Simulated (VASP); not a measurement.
**In2AsN (distorted ordered alloy on wurtzite lattice): one PBEsol single-point calculation in two programs**

```cif
data_structure
_symmetry_space_group_name_H-M 'P 1'
_symmetry_Int_Tables_number 1
_cell_length_a 3.9548
_cell_length_b 3.9304
_cell_length_c 6.7194
_cell_angle_alpha 91.496
_cell_angle_beta 88.171
_cell_angle_gamma 121.301
_cell_volume 89.19
loop_
_atom_site_label
_atom_site_type_symbol
_atom_site_fract_x
_atom_site_fract_y
_atom_site_fract_z
_atom_site_occupancy
N1 N 0.67810 0.32810 0.00420 1
As1 As 0.31500 0.66030 0.49830 1
In1 In 0.65650 0.31700 0.67690 1
In2 In 0.33100 0.66100 0.08690 1
```

Datasets and cutoffs are each program's own. VASP's cell holds 36 valence electrons and the unnamed code's 46. The unnamed code's stress includes a Pulay correction; VASP's doesn't.

Cutoffs: 520 eV in VASP, 420 eV in the unnamed code. k meshes: 6×6×4 and 6×6×4.

```csv
,VASP,unnamed code
gap between bands v and c on the k mesh,-0.36 eV (bands overlap: a metal),-0.36 eV (bands overlap: a metal)
least direct gap on the k mesh,0.10 eV,0.10 eV
pressure,-2.7 GPa,-2.8 GPa
largest force,0.96 eV/Å,0.95 eV/Å
```

Forces (eV/Å), VASP:

```tsv
atom	Fx	Fy	Fz
N	-0.233	-0.044	-0.069
As	0.720	-0.465	-0.433
In	-0.619	0.471	0.376
In	0.132	0.037	0.127
```

unnamed code:

```tsv
atom	Fx	Fy	Fz
N	-0.230	-0.046	-0.075
As	0.717	-0.462	-0.421
In	-0.615	0.469	0.375
In	0.127	0.039	0.121
```

Timing: the PBEsol single point behind this (4 atoms in its input) took 2.8 min (wall time) on one MPI rank of Intel Xeon Platinum 8488C. Command: `mpirun -np 1 vasp_std`. The host was shared, so the time is rough.
